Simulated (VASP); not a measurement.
These are PBE GGA, VASP's PBE PAW potentials (set 64) (plane waves; VASP) values and carry that method's errors.

The input files of a VASP run:

POSCAR:
```
Al7GaN8
1
    3.1382443826    -5.4355982428     0.0000000000
    3.1382443826     5.4355982428     0.0000000000
    0.0000000000     0.0000000000     5.0487001531
Al N Ga
7 8 1
Direct
  0.3337800271   0.1668895136   0.5008572504
  0.1657748440   0.3315516879   0.0005097200
  0.1657748440   0.8342241560   0.0005097200
  0.8331104864   0.1668895136   0.5008572504
  0.6666660000   0.3333330000   0.0004236819
  0.8331104864   0.6662189729   0.5008572504
  0.6684483121   0.8342241560   0.0005097200
  0.3338319709   0.1669154855   0.8801902821
  0.1625223066   0.3250466130   0.3785510421
  0.3333330000   0.6666660000   0.8929518809
  0.1625223066   0.8374766934   0.3785510421
  0.8330845145   0.1669154855   0.8801902821
  0.6666660000   0.3333330000   0.3810707487
  0.8330845145   0.6661670291   0.8801902821
  0.6749533870   0.8374766934   0.3785510421
  0.3333330000   0.6666660000   0.5012288051
```

### KPOINTS
```
kpoints
0
gamma
  4 4 4
0 0 0
```

### INCAR
```
# general
SYSTEM =Al7GaN8
PREC   =Accurate
ENCUT  =500   # plane-wave cut-off (eV)
LREAL  =Auto
LASPH  =.TRUE.

# electronic loop
EDIFF  =1E-6   # SCF stop (eV)
NELM   =100   # most electronic steps
ALGO   =Normal
LMAXMIX=4   # l cut-off of mixed one-centre charges

# smearing
ISMEAR =0   # Gaussian
SIGMA  =0.05

# functional
GGA    =PE   # PBE

# output
LWAVE  =.TRUE.
LCHARG =.FALSE.
```

POTCAR, in this order: Al N Ga_d (PBE.64 set). Program: vasp_std.

The run wrote:

OUTCAR:
```
 ion  position               nearest neighbor table
   1  0.334  0.167  0.501-  11 1.89   9 1.89  13 1.91   8 1.92   3 3.10   2 3.10   5 3.10   3 3.11
                             2 3.11   5 3.11   6 3.13   4 3.13  16 3.14  16 3.14   4 3.14   6 3.14
   2  0.166  0.332  0.001-  10 1.90  12 1.91   8 1.91   9 1.91   4 3.10   1 3.10   4 3.11   1 3.11
                            16 3.11  16 3.12   7 3.12   3 3.12   5 3.14   5 3.14   3 3.16   7 3.16
   3  0.166  0.834  0.001-  10 1.90  14 1.91   8 1.91  11 1.91   6 3.10   1 3.10   6 3.11   1 3.11
                            16 3.11  16 3.12   7 3.12   2 3.12   5 3.14   5 3.14   2 3.16   7 3.16
   4  0.833  0.167  0.501-   9 1.89  15 1.89  13 1.91  12 1.92   2 3.10   7 3.10   5 3.10   2 3.11
                             7 3.11   5 3.11   6 3.13   1 3.13  16 3.14  16 3.14   1 3.14   6 3.14
   5  0.667  0.333  0.000-   8 1.91  14 1.91  12 1.91  13 1.92   1 3.10   6 3.10   4 3.10   1 3.11
                             6 3.11   4 3.11   2 3.14   7 3.14   7 3.14   3 3.14   3 3.14   2 3.14
   6  0.833  0.666  0.501-  11 1.89  15 1.89  13 1.91  14 1.92   3 3.10   7 3.10   5 3.10   3 3.11
                             7 3.11   5 3.11   4 3.13   1 3.13  16 3.14  16 3.14   1 3.14   4 3.14
   7  0.668  0.834  0.001-  10 1.90  12 1.91  14 1.91  15 1.91   4 3.10   6 3.10   4 3.11   6 3.11
                            16 3.11  16 3.12   3 3.12   2 3.12   5 3.14   5 3.14   2 3.16   3 3.16
   8  0.334  0.167  0.880-   3 1.91   2 1.91   5 1.91   1 1.92
   9  0.163  0.325  0.379-   4 1.89   1 1.89   2 1.91  16 1.96
  10  0.333  0.667  0.893-   2 1.90   7 1.90   3 1.90  16 1.98
  11  0.163  0.837  0.379-   6 1.89   1 1.89   3 1.91  16 1.96
  12  0.833  0.167  0.880-   2 1.91   7 1.91   5 1.91   4 1.92
  13  0.667  0.333  0.381-   1 1.91   6 1.91   4 1.91   5 1.92
  14  0.833  0.666  0.880-   3 1.91   7 1.91   5 1.91   6 1.92
  15  0.675  0.837  0.379-   4 1.89   6 1.89   7 1.91  16 1.96
  16  0.333  0.667  0.501-   9 1.96  15 1.96  11 1.96  10 1.98   2 3.11   7 3.11   3 3.11   2 3.12
                             7 3.12   3 3.12   6 3.14   4 3.14   1 3.14   1 3.14   4 3.14   6 3.14
...
```

**OSZICAR**
```
       N       E                     dE             d eps       ncg     rms          rms(c)
DAV:   1     0.623446289096E+03    0.62345E+03   -0.32118E+04  1222   0.170E+03
DAV:   2    -0.339150067521E+02   -0.65736E+03   -0.62678E+03  1482   0.443E+02
DAV:   3    -0.129973765281E+03   -0.96059E+02   -0.94450E+02  1356   0.149E+02
DAV:   4    -0.134789592723E+03   -0.48158E+01   -0.47845E+01  1552   0.375E+01
DAV:   5    -0.134916974912E+03   -0.12738E+00   -0.12690E+00  1490   0.587E+00    0.239E+01
DAV:   6    -0.116217279148E+03    0.18700E+02   -0.81659E+01  1784   0.531E+01    0.808E+00
DAV:   7    -0.116401999328E+03   -0.18472E+00   -0.39400E+00  1432   0.105E+01    0.562E+00
DAV:   8    -0.116374995033E+03    0.27004E-01   -0.47167E-01  1698   0.639E+00    0.874E-01
DAV:   9    -0.116356044666E+03    0.18950E-01   -0.10440E-01  1880   0.395E+00    0.557E-01
DAV:  10    -0.116356127685E+03   -0.83020E-04   -0.12594E-02  1688   0.647E-01    0.268E-01
DAV:  11    -0.116356908241E+03   -0.78056E-03   -0.13652E-03  1440   0.231E-01    0.965E-02
DAV:  12    -0.116357038024E+03   -0.12978E-03   -0.44229E-04  1608   0.158E-01    0.231E-02
DAV:  13    -0.116357048891E+03   -0.10867E-04   -0.65262E-05  1616   0.817E-02    0.126E-02
DAV:  14    -0.116357051699E+03   -0.28079E-05   -0.13765E-05  1448   0.212E-02    0.960E-03
DAV:  15    -0.116357050942E+03    0.75656E-06   -0.24794E-06  1088   0.150E-02
   1 F= -.11635705E+03 E0= -.11635705E+03  d E =-.194615E-13
```

**OUTCAR**
```
------------------------ aborting loop because EDIFF is reached ----------------------------------------
  FORCE on cell =-STRESS in cart. coord.  units (eV):
  Direction    XX          YY          ZZ          XY          YZ          ZX
  --------------------------------------------------------------------------------------
  Total        0.0315766      0.0315766      0.0651711      0.0000000      0.0000000      0.0000000
  in kB        0.2937191      0.2937191      0.6062083      0.0000000      0.0000000      0.0000000
  external PRESSURE =       0.3978822 kB  Pullay stress =       0.0000000 kB
  volume of cell :      172.24
      direct lattice vectors                 reciprocal lattice vectors
     3.138244383 -5.435598243  0.000000000     0.159324749 -0.091986195  0.000000000
     3.138244383  5.435598243  0.000000000     0.159324749  0.091986195  0.000000000
     0.000000000  0.000000000  5.048700153     0.000000000  0.000000000  0.198070784
 POSITION                                       TOTAL-FORCE (eV/Angst)
 -----------------------------------------------------------------------------------
      1.57122     -0.90715      2.52868         0.004936     -0.002850     -0.003577
      1.56073      0.90110      0.00257        -0.007546     -0.004357      0.001067
      3.13824      3.63342      0.00257        -0.000000      0.008713      0.001067
      3.13824     -3.62131      2.52868        -0.000000      0.005700     -0.003577
      3.13824     -1.81186      0.00214        -0.000000      0.000000     -0.012950
      4.70526     -0.90716      2.52868        -0.004936     -0.002850     -0.003577
      4.71575      0.90109      0.00257         0.007546     -0.004357      0.001067
      1.57147     -0.90729      4.44382        -0.001641      0.000947     -0.003328
      1.53011      0.88342      1.91119         0.011168      0.006448      0.001252
      3.13824      1.81186      4.50825        -0.000000      0.000000      0.013802
      3.13824      3.66878      1.91119        -0.000000     -0.012896      0.001252
      3.13824     -3.62103      4.44382        -0.000000     -0.001895     -0.003328
      3.13824     -1.81186      1.92391        -0.000000      0.000000     -0.004994
      4.70502     -0.90730      4.44382         0.001641      0.000947     -0.003328
      4.74638      0.88341      1.91119        -0.011168      0.006448      0.001252
      3.13824      1.81186      2.53055        -0.000000      0.000000      0.017898
 -----------------------------------------------------------------------------------
    total drift:                                0.012471      0.004402     -0.036665
  FREE ENERGIE OF THE ION-ELECTRON SYSTEM (eV)
  ---------------------------------------------------
  free  energy   TOTEN  =      -116.3570509423 eV

  energy  without entropy=     -116.3570509423  energy(sigma->0) =     -116.35705094
```
(Selected blocks of OUTCAR.)

**OUTCAR**
```
 val. band max:        5.8169873844   @ k =   0.0000   0.0000   0.0000

 cond. band min:       9.5237244161   @ k =   0.0000   0.0000   0.0000


 Fermi energy:         6.0611357016

 k-point     1 :       0.0000    0.0000    0.0000
  band No.  band energies     occupation
      1      -9.3160      2.00000
      2      -7.9181      2.00000
      3      -7.9154      2.00000
      4      -7.9153      2.00000
      5      -7.3984      2.00000
      6      -7.0149      2.00000
      7      -7.0149      2.00000
      8      -6.9521      2.00000
      9      -6.8877      2.00000
     10      -6.8877      2.00000
     11      -6.0934      2.00000
     12      -6.0934      2.00000
     13      -6.0138      2.00000
     14      -0.2493      2.00000
     15       0.2130      2.00000
     16       0.4346      2.00000
     17       0.4347      2.00000
     18       1.4141      2.00000
     19       1.7059      2.00000
     20       1.7060      2.00000
     21       2.3966      2.00000
     22       2.4993      2.00000
     23       2.4994      2.00000
     24       3.7239      2.00000
     25       3.7279      2.00000
     26       3.7279      2.00000
     27       3.9906      2.00000
     28       4.0584      2.00000
     29       4.0585      2.00000
     30       4.9719      2.00000
     31       4.9720      2.00000
     32       5.0623      2.00000
     33       5.1741      2.00000
     34       5.1741      2.00000
     35       5.7068      2.00000
     36       5.7068      2.00000
     37       5.8170      2.00000
     38       9.5237      0.00000
     39      11.1762      0.00000
     40      11.5336      0.00000
     41      11.5337      0.00000
     42      11.6308      0.00000
     43      11.6308      0.00000
     44      11.7608      0.00000
     45      11.9935      0.00000
     46      13.1539      0.00000

 k-point     2 :       0.2500    0.0000    0.0000
  band No.  band energies     occupation
      1      -9.1308      2.00000
      2      -8.1050      2.00000
...
```
